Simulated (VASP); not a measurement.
# YIn (Fm-3m) in VASP: further runs, part 2 of 2

VASP 6.6.1. The steps go on from the part before.

### 3 Relaxation of cell and atoms, r2SCAN, target pressure 10 GPa, at which the enthalpy is minimised

Input file POSCAR:

```
YIn
1.0
    0.0000000000      2.9750000000      2.9750000000
    2.9750000000      0.0000000000      2.9750000000
    2.9750000000      2.9750000000      0.0000000000
Y In
1 1
Direct
    0.0000000000      0.0000000000      0.0000000000
    0.5000000000      0.5000000000      0.5000000000
```

Input file INCAR.step1:

```
SYSTEM = YIn
ALGO     = Normal         ! electronic algorithm
EDIFF    = 1E-5           ! SCF threshold, eV
EDIFFG   = -0.005         ! ionic threshold
ENCUT    = 550            ! plane-wave cutoff, eV
GGA      = PE             ! functional
GGA_COMPAT= .FALSE.      
IBRION   = 2              ! ionic algorithm
ISIF     = 3              ! what is computed and relaxed
ISMEAR   = -1             ! smearing method
LASPH    = .TRUE.         ! aspherical terms in the spheres
LCHARG   = .FALSE.        ! write CHGCAR
LREAL    = .FALSE.        ! projectors in reciprocal space
LWAVE    = .TRUE.         ! write WAVECAR
NELM     = 120            ! most SCF steps
NELMIN   = 4            
NSW      = 100            ! ionic steps
PREC     = Accurate       ! precision mode
SIGMA    = 0.1            ! smearing width, eV
```

Input file INCAR.step2:

```
SYSTEM = YIn
ALGO     = Normal         ! electronic algorithm
EDIFF    = 1E-7           ! SCF threshold, eV
EDIFFG   = -0.03          ! ionic threshold
ENCUT    = 550            ! plane-wave cutoff, eV
GGA_COMPAT= .FALSE.      
IBRION   = 2              ! ionic algorithm
ISIF     = 3              ! what is computed and relaxed
ISMEAR   = -1             ! smearing method
ISTART   = 1            
LASPH    = .TRUE.         ! aspherical terms in the spheres
LCHARG   = .FALSE.        ! write CHGCAR
LMIXTAU  = .TRUE.       
LREAL    = .FALSE.        ! projectors in reciprocal space
LWAVE    = .FALSE.        ! write WAVECAR
METAGGA  = R2SCAN         ! meta-GGA
NELM     = 120            ! most SCF steps
NELMIN   = 4            
NSW      = 80             ! ionic steps
PREC     = Accurate       ! precision mode
PSTRESS  = 100.0        
SIGMA    = 0.1            ! smearing width, eV
```

Input file KPOINTS:

```
k-points
0
G
  7 7 7
  0 0 0
```

Potentials or basis: VASP PAW PBE potentials, release 64 (Y_sv, In_d).

Run with:

```bash
$ cat potpaw_PBE.64/Y_sv/POTCAR potpaw_PBE.64/In_d/POTCAR > POTCAR
$ cp INCAR.step1 INCAR
$ mpirun -np 1 vasp_std > vasp.out
$ cp INCAR.step2 INCAR
$ mpirun -np 1 vasp_std > vasp.out
```

It took 4.8 min on 1 thread of AMD EPYC 7R13 (Zen 3), shared host; peak memory 0.19 GiB.

Results (log left out):

* Free energy: -43.1265 eV
* Relaxed volume: 26.19 Å³/atom
* Relaxed cell: a = 4.200 Å, b = 4.200 Å, c = 4.200 Å, α = 60.00°, β = 60.00°, γ = 60.00°
* Space group after relaxing (to 0.1 Å): Fm-3m (No. 225)
* Energy change on relaxing (the run minimises the enthalpy): +8.7 meV/atom
* Ionic steps: 3
* Pressure after relaxing: 10.0 GPa
* Band gap on the k mesh: zero (bands 12 and 13 overlap by 2.14 eV)

The path:
```
step  energy change (eV)  largest force (eV/Å)  pressure (GPa)  volume (Å³)
   1              0.0000                0.0000            9.56        52.66
   2              0.0341                0.0000           10.44        52.11
   3              0.0173                0.0000           10.02        52.38
```

Final structure:
```yaml
crystal:
  lattice:
    - [0.00000, 2.96965, 2.96965]
    - [2.96965, 0.00000, 2.96965]
    - [2.96965, 2.96965, 0.00000]
  atoms:
    - { symbol: Y, position: [0.00000, 0.00000, 0.00000] }
    - { symbol: In, position: [0.50000, 0.50000, 0.50000] }
```

Levels at points of the mesh, in eV from the Fermi level:
```tsv
k point	band 8	band 9	band 10	band 11	band 12	band 13	band 14	band 15	band 16
(0.00, 0.00, 0.00)	-14.73	-14.73	-7.94	1.91	1.91	1.91	2.92	2.92	4.36
```

Caveat: the cell is relaxed towards a set pressure, so the run minimises the enthalpy, not the energy; the PAW data sets were made with another functional, which shifts forces and pressure a little; spin-orbit coupling is left out, which moves the levels of the heavy elements.

### 4 Relaxation of cell and atoms, r2SCAN, target pressure 20 GPa, at which the enthalpy is minimised

POSCAR is that of step 3.

Input file INCAR.step1:

```
SYSTEM = YIn
ALGO = Normal
EDIFF = 1E-5
EDIFFG = -0.005
ENCUT = 550
GGA = PE
GGA_COMPAT = .FALSE.
IBRION = 2
ISIF = 3
ISMEAR = -1
LASPH = .TRUE.
LCHARG = .FALSE.
LREAL = .FALSE.
LWAVE = .TRUE.
NELM = 120
NELMIN = 4
NSW = 100
PREC = Accurate
SIGMA = 0.1
```

Input file INCAR.step2:

```
SYSTEM = YIn
ALGO = Normal
EDIFF = 1E-7
EDIFFG = -0.03
ENCUT = 550
GGA_COMPAT = .FALSE.
IBRION = 2
ISIF = 3
ISMEAR = -1
ISTART = 1
LASPH = .TRUE.
LCHARG = .FALSE.
LMIXTAU = .TRUE.
LREAL = .FALSE.
LWAVE = .FALSE.
METAGGA = R2SCAN
NELM = 120
NELMIN = 4
NSW = 80
PREC = Accurate
PSTRESS = 200.0
SIGMA = 0.1
```

KPOINTS is that of step 3.

Potentials or basis: VASP PAW PBE potentials, release 64 (Y_sv, In_d).

Run with:

```bash
$ cat potpaw_PBE.64/Y_sv/POTCAR potpaw_PBE.64/In_d/POTCAR > POTCAR
$ cp INCAR.step1 INCAR
$ mpirun -np 1 vasp_std > vasp.out
$ cp INCAR.step2 INCAR
$ mpirun -np 1 vasp_std > vasp.out
```

OUTCAR:

```text
SYSTEM = YIn
   EDIFF = 1E-7
   EDIFFG = -0.03
   ENCUT = 550
   IBRION = 2
   ISIF = 3
   ISMEAR = -1
   ISTART = 1
   LASPH = .TRUE.
   LREAL = .FALSE.
   METAGGA = R2SCAN
   NELM = 120
   NELMIN = 4
   NSW = 80
   PREC = Accurate
   PSTRESS = 200.0

 ion  position               nearest neighbor table
   1  0.000  0.000  0.000-   2 2.98   2 2.98   2 2.98   2 2.98   2 2.98   2 2.98
   2  0.500  0.500  0.500-   1 2.98   1 2.98   1 2.98   1 2.98   1 2.98   1 2.98

  LATTYP: Found a face centered cubic cell.
 ALAT       =     5.9500000000

  Lattice vectors:

 A1 = (   0.0000000000,   2.9750000000,   2.9750000000)
 A2 = (   2.9750000000,   0.0000000000,   2.9750000000)
[... 174 lines left out ...]

  FORCE on cell =-STRESS in cart. coord.  units (eV):
  Direction    XX          YY          ZZ          XY          YZ          ZX
  --------------------------------------------------------------------------------------
  -------------------------------------------------------------------------------------
  Total        3.1429803      3.1429803      3.1429803      0.0000000     -0.0000000      0.0000000
  in kB       95.6227742     95.6227742     95.6227742      0.0000000     -0.0000000      0.0000000
  external PRESSURE =    -104.3772258 kB  Pullay stress =     200.0000000 kB
[... 101 lines left out ...]
--------------------------------------- Ionic step        4  -------------------------------------------

 number of electron      23.9999993 magnetization

 Free energy of the ion-electron system (eV)
  ---------------------------------------------------
  ext. energy  EPLUGINS =         0.00000000
  ---------------------------------------------------
  free energy    TOTEN  =       -42.69085585 eV

  energy without entropy =      -42.61373320  energy(sigma->0) =      -42.65229452

 E-fermi :   6.3115     XC(G=0): -11.5177

 val. band max:        6.2955629704   @ k =   0.4286   0.4286   0.0000
 cond. band min:       6.3126936791   @ k =  -0.2857   0.2857   0.0000
 fundamental gap:      0.0171307087
 Fermi energy:         6.3114602950

 k-point     1 :       0.0000    0.0000    0.0000
  band No.  band energies     occupation
      1     -37.2437      2.00000
      2     -16.6122      2.00000
      3     -16.6122      2.00000
      4     -16.6122      2.00000
      5      -8.7059      2.00000
      6      -8.7059      2.00000
[... 402 lines left out ...]
  energy  without entropy=      -42.6137331964  energy(sigma->0) =      -42.65229452

  enthalpy is  TOTEN    =       -36.7487821833 eV   P V=        5.9420736630

 reached required accuracy - stopping structural energy minimisation
```

Run time: 6.7 min. Hardware: 1 thread of AMD EPYC 7R13 (Zen 3), shared host; peak memory 0.2 GiB.

What came out:

* Free energy: -42.6909 eV
* Relaxed volume: 23.80 Å³/atom
* Relaxed cell: a = 4.068 Å, b = 4.068 Å, c = 4.068 Å, α = 60.00°, β = 60.00°, γ = 60.00°
* Space group after relaxing (to 0.1 Å): Fm-3m (No. 225)
* Energy change on relaxing (the run minimises the enthalpy): +226.5 meV/atom
* Ionic steps: 4
* Pressure after relaxing: 19.9 GPa
* Band gap on the k mesh: zero (bands 12 and 13 overlap by 2.27 eV)

Step by step:
| step | energy change (eV) | largest force (eV/Å) | pressure (GPa) | volume (Å³) |
| --- | --- | --- | --- | --- |
| 1 | 0.0000 | 0.0000 | 9.56 | 52.66 |
| 2 | 1.8063 | 0.0000 | 45.21 | 40.64 |
| 3 | 0.4308 | 0.0000 | 19.48 | 47.78 |
| 4 | 0.4529 | 0.0000 | 19.93 | 47.60 |

Final structure:
```yaml
crystal:
  lattice:
    - [0.00000, 2.87649, 2.87649]
    - [2.87649, 0.00000, 2.87649]
    - [2.87649, 2.87649, 0.00000]
  atoms:
    - { symbol: Y, position: [0.00000, 0.00000, 0.00000] }
    - { symbol: In, position: [0.50000, 0.50000, 0.50000] }
```

Caveat: the cell is relaxed towards a set pressure, so the run minimises the enthalpy, not the energy; the PAW data sets were made with another functional, which shifts forces and pressure a little; spin-orbit coupling is left out, which moves the levels of the heavy elements.

### 5 Relaxation of cell and atoms, r2SCAN, target pressure 30 GPa, at which the enthalpy is minimised

POSCAR is that of step 4.

Input file INCAR.step1:

```
ALGO = Normal
EDIFF = 1E-5
EDIFFG = -0.005
ENCUT = 550
GGA = PE
GGA_COMPAT = False
IBRION = 2
ISIF = 3
ISMEAR = -1
LASPH = True
LCHARG = False
LREAL = False
LWAVE = True
NELM = 120
NELMIN = 4
NSW = 100
PREC = Accurate
SIGMA = 0.1
```

Input file INCAR.step2:

```
ALGO = Normal
EDIFF = 1E-7
EDIFFG = -0.03
ENCUT = 550
GGA_COMPAT = False
IBRION = 2
ISIF = 3
ISMEAR = -1
ISTART = 1
LASPH = True
LCHARG = False
LMIXTAU = True
LREAL = False
LWAVE = False
METAGGA = R2SCAN
NELM = 120
NELMIN = 4
NSW = 80
PREC = Accurate
PSTRESS = 300.0
SIGMA = 0.1
```

Input file KPOINTS:

```
k-points
0
Gamma
  7 7 7
```

Run with:

```bash
$ cat potpaw_PBE.64/Y_sv/POTCAR potpaw_PBE.64/In_d/POTCAR > POTCAR
$ cp INCAR.step1 INCAR
$ mpirun -np 1 vasp_std > vasp.out
$ cp INCAR.step2 INCAR
$ mpirun -np 1 vasp_std > vasp.out
```

Wall time 9.2 min (1 thread of AMD EPYC 7R13 (Zen 3), shared host); peak memory 0.21 GiB.

It converged, with:

| Property | Result |
| --- | --- |
| Free energy | -42.1740 eV |
| Relaxed volume | 22.12 Å³/atom |
| Relaxed cell | a = 3.970 Å, b = 3.970 Å, c = 3.970 Å, α = 60.00°, β = 60.00°, γ = 60.00° |
| Space group after relaxing (to 0.1 Å) | Fm-3m (No. 225) |
| Energy change on relaxing (the run minimises the enthalpy) | +484.9 meV/atom |
| Ionic steps | 5 |
| Pressure after relaxing | 30.0 GPa |
| Band gap on the k mesh | zero (bands 12 and 13 overlap by 2.38 eV) |

Step by step:
```csv
step,energy change (eV),largest force (eV/Å),pressure (GPa),volume (Å³)
1,0.0000,0.0000,9.56,52.66
2,6.6590,0.0000,131.31,30.99
3,0.8082,0.0000,26.95,45.16
4,0.9252,0.0000,29.17,44.49
5,0.9698,0.0000,30.01,44.25
```

Final structure:
```
Y In
1.0
     0.00000    2.80729    2.80729
     2.80729    0.00000    2.80729
     2.80729    2.80729    0.00000
Y In
1 1
Direct
  0.00000 0.00000 0.00000
  0.50000 0.50000 0.50000
```

Levels at points of the mesh, in eV from the Fermi level:
```tsv
k point	band 10	band 11	band 12	band 13	band 14	band 15
(0.00, 0.00, 0.00)	-8.53	2.03	2.03	2.03	3.44	3.44
```

Caveat: the cell is relaxed towards a set pressure, so the run minimises the enthalpy, not the energy; the volume moved by over 15 % at a fixed basis, so the end points are rough; the PAW data sets were made with another functional, which shifts forces and pressure a little; spin-orbit coupling is left out, which moves the levels of the heavy elements.

### 6 Summary

| cell | gap on the mesh (eV) | pressure (GPa) |
| --- | --- | --- |
| relaxed | none | 0.1 |
| relaxed to 10 GPa | none | 10.0 |
| relaxed to 20 GPa | none | 19.9 |
| relaxed to 30 GPa | none | 30.0 |

Alike in all rows: task relaxation of cell and atoms; level r2SCAN; potentials or basis VASP PAW PBE potentials, release 64 (Y_sv, In_d); no spin polarisation; k mesh 7 × 7 × 7; cutoff (eV) 550; smearing fermi-dirac 0.1 eV.

Caveats: the PAW data sets were made with another functional, which shifts forces and pressure a little; spin-orbit coupling is left out, which moves the levels of the heavy elements; the cell is relaxed towards a set pressure, so the run minimises the enthalpy, not the energy (at least some runs); the volume moved by over 15 % at a fixed basis, so the end points are rough (at least some runs).

Absolute energies hang on the potentials; compare differences alone.

The gap in the log of VASP goes by the Fermi energy; the results here count the filled bands.